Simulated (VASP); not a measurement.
Calculation: PBE GGA with D3 dispersion (zero damping), VASP's PBE PAW potentials (set 64) (plane waves; VASP).

VASP ran on this input.

### POSCAR
```
Sc
1
    1.6395266549    -2.8397433827    -0.0000000000
    1.6395266549     2.8397433827    -0.0000000000
    0.0000000000    -0.0000000000     5.0792766674
Sc
2
Direct
  0.3333330000   0.6666670000   0.2500000000
  0.6666670000   0.3333330000   0.7500000000
```

### KPOINTS
```
k-points along high-symmetry lines
10
Line-mode
Reciprocal
  0.000000   0.000000   0.000000 ! GAMMA
  0.000000   0.500000   0.000000 ! M

  0.000000   0.500000   0.000000 ! M
 -0.333333   0.666667   0.000000 ! K

 -0.333333   0.666667   0.000000 ! K
  0.000000   0.000000   0.000000 ! GAMMA

  0.000000   0.000000   0.000000 ! GAMMA
  0.000000   0.000000   0.500000 ! A

  0.000000   0.000000   0.500000 ! A
  0.000000   0.500000   0.500000 ! L

  0.000000   0.500000   0.500000 ! L
 -0.333333   0.666667   0.500000 ! H

 -0.333333   0.666667   0.500000 ! H
  0.000000   0.000000   0.500000 ! A

  0.000000   0.500000   0.500000 ! L
  0.000000   0.500000   0.000000 ! M

 -0.333333   0.666667   0.500000 ! H
 -0.333333   0.666667   0.000000 ! K
```

INCAR:
```
ALGO = Normal
EDIFF = 1E-7
ENCUT = 520
GGA = PE
ICHARG = 11
ISMEAR = 0
IVDW = 11
LASPH = .TRUE.
LCHARG = .FALSE.
LMAXMIX = 4
LORBIT = 11
LREAL = .FALSE.
LWAVE = .FALSE.
NELM = 100
PREC = Accurate
SIGMA = 0.05
SYSTEM = Sc
```

POTCAR, in this order: Sc_sv (PBE.64 set). Program: vasp_std. Read from the step before: CHGCAR.

The run wrote:

### OSZICAR
```
       N       E                     dE             d eps       ncg     rms          rms(c)
DAV:   1     0.395926985622E+03    0.39593E+03   -0.11458E+04  2716   0.160E+03
DAV:   2     0.924748111909E+01   -0.38668E+03   -0.38179E+03  3517   0.667E+02
DAV:   3    -0.119914201726E+02   -0.21239E+02   -0.20381E+02  4388   0.184E+02
DAV:   4    -0.126796422477E+02   -0.68822E+00   -0.46514E+00  4173   0.234E+01
DAV:   5    -0.126896188224E+02   -0.99766E-02   -0.99696E-02  4428   0.322E+00
DAV:   6    -0.126897574741E+02   -0.13865E-03   -0.13865E-03  4197   0.369E-01
DAV:   7    -0.126897604104E+02   -0.29362E-05   -0.29366E-05  4463   0.594E-02
DAV:   8    -0.126897605020E+02   -0.91638E-07   -0.91274E-07  4265   0.990E-03
   1 F= -.13261072E+02 E0= -.13258335E+02  d E =-.547328E-02
```

### OUTCAR
```
 val. band max:        3.9809392644   @ k =  -0.2963   0.5926   0.5000

 cond. band min:       4.0047293629   @ k =   0.0000   0.5000   0.4444



 k-point     1 :       0.0000    0.0000    0.0000
  band No.  band energies     occupation
      1     -45.3869      2.00000
      2     -45.3004      2.00000
      3     -24.2551      2.00000
      4     -23.8634      2.00000
      5     -23.8634      2.00000
      6     -23.7855      2.00000
      7     -23.7855      2.00000
      8     -23.7499      2.00000
      9      -1.2783      2.00000
     10       2.2428      2.00000
     11       4.6754      0.00000
     12       5.5598      0.00000
     13       5.5598      0.00000
     14       5.8732      0.00000
     15       6.0452      0.00000

 k-point     2 :       0.0000    0.0556    0.0000
  band No.  band energies     occupation
      1     -45.3851      2.00000
      2     -45.2999      2.00000
      3     -24.2504      2.00000
      4     -23.8722      2.00000
      5     -23.8665      2.00000
      6     -23.7948      2.00000
      7     -23.7866      2.00000
      8     -23.7521      2.00000
      9      -1.2086      2.00000
     10       2.3005      2.00000
     11       4.6041      0.00000
     12       5.4168      0.00000
     13       5.6111      0.00000
     14       5.9775      0.00000
     15       6.0105      0.00000

 k-point     3 :       0.0000    0.1111    0.0000
  band No.  band energies     occupation
      1     -45.3802      2.00000
      2     -45.2984      2.00000
      3     -24.2367      2.00000
      4     -23.8974      2.00000
      5     -23.8753      2.00000
      6     -23.8213      2.00000
      7     -23.7897      2.00000
      8     -23.7588      2.00000
      9      -1.0025      2.00000
     10       2.4656      2.00000
     11       4.4169      0.00000
     12       5.1425      0.00000
     13       5.7641      0.00000
     14       5.8716      0.00000
     15       6.1252      0.00000

...
```

The density is held fixed in this step, so its total energy and stress have no physical meaning.

The crystal is elemental Sc in the hcp structure, run without spin polarization. It is a metal: the "val. band max" and "cond. band min" lines only give the levels nearest the Fermi level among the sampled k-points, not the edges of a gap. It was relaxed first, which changed the volume by -5 %.
